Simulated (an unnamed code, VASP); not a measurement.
## CsCu6: VASP beside the unnamed code

INCAR

```
SYSTEM = CsCu6
PREC = Accurate
ENCUT = 600
EDIFF = 1E-7
ISMEAR = 0
SIGMA = 0.1
LREAL = .False.
LASPH = .True.
NELM = 100
ALGO = Normal
ISIF = 3
LWAVE = .False.
LCHARG = .False.
GGA = PE
IBRION = 2
NSW = 90
EDIFFG = -0.04
```

Contents of KPOINTS:

```
regular mesh
0
Gamma
  4 4 4
  0 0 0
```

POSCAR

```
CsCu6
1.0
    5.0852145200      0.0000000000      0.0000000000
    0.0000000000      5.0852145200      0.0000000000
    0.0000000000      0.0000000000      5.0852145200
Cs Cu
1 6
Direct
    0.0000000000      0.0000000000      0.0000000000
    0.2070000000      0.5000000000      0.5000000000
    0.5000000000      0.2070000000      0.5000000000
    0.7930000000      0.5000000000      0.5000000000
    0.5000000000      0.7930000000      0.5000000000
    0.5000000000      0.5000000000      0.2070000000
    0.5000000000      0.5000000000      0.7930000000
```

Input for the unnamed code:

```yaml
crystal:
  lattice:
    - [5.08521452, 0.0, 0.0]
    - [0.0, 5.08521452, 0.0]
    - [0.0, 0.0, 5.08521452]
  atoms:
    - { symbol: Cs, position: [0.0, 0.0, 0.0] }
    - { symbol: Cu, position: [0.207, 0.5, 0.5] }
    - { symbol: Cu, position: [0.5, 0.207, 0.5] }
    - { symbol: Cu, position: [0.793, 0.5, 0.5] }
    - { symbol: Cu, position: [0.5, 0.793, 0.5] }
    - { symbol: Cu, position: [0.5, 0.5, 0.207] }
    - { symbol: Cu, position: [0.5, 0.5, 0.793] }
basis:
  ecutwfc: 420
kpoints:
  mp_grid: { grid: [4, 4, 4] }
hamiltonian:
  xc: pbe
scf:
  occupations: { method: gaussian, width: 0.1 }
  lower_state_search: "off"
output:
  forces: true
  stress: true
  eigenvalues: true
relax:
  adjacent_minimum: "off"
  f_tol: 0.04
  max_steps: 70
  cell: { stress_tol: 0.4 }
```

Change from the starting cell: species swapped into the YbB6 type (Pm-3m, No. 221).

Alike in both runs: task relaxation of cell and atoms; functional PBE; k mesh 4 × 4 × 4; occupations gaussian, width 0.1 eV; no spin polarisation.

|  | VASP | unnamed code |
| --- | --- | --- |
| version | VASP 6.6.1 | unnamed code |
| potentials or method | VASP PAW PBE potentials, release 64 (Cs_sv, Cu) | scalar-relativistic, plane waves, PAW |
| plane-wave cutoff (eV) | 600 | 420 |
| valence electrons in the cell | 75 | 123 |

The unnamed code gave:

- gap on the k mesh at the Fermi level, each at its own relaxed structure (eV): none
- relaxed volume (Å³/atom): 27.23
- relaxed cell length with the largest relative difference (Å): 5.755
- energy change over the relaxation (meV/atom): -694

Q: What did VASP give for the same quantities?

A: gap on the k mesh at the Fermi level, each at its own relaxed structure (eV): none; relaxed volume (Å³/atom): 27.22; relaxed cell length with the largest relative difference (Å): 5.755; energy change over the relaxation (meV/atom): -707.

A gap of «none» marks a metal or a gap that the smearing closes. The two sets of potentials don't hold the same shells in valence.

Caveats: the volume moved by over 15 % (VASP). The runs have no spin-orbit coupling, so splittings on Cs are missing.

How long it took:

|  | VASP | unnamed code |
| --- | --- | --- |
| wall time | not given | 102 s |
| run on | 1 core | 1 thread |
| processor | AMD EPYC 7R43 (Zen 3) | Arm Neoverse V1 |
| launch command | `mpirun -np 1 vasp_std > vasp.out` | `dft run input.yaml --threads 1 --pin off --max-ram 2048MiB --backend cpu --events-out ev --progress --plain --runs-dir out` |

Each run was timed once on a host shared with other jobs, which can slow it. The unnamed code's time covers its whole relaxation, of 10 steps. The unnamed code was a development build.
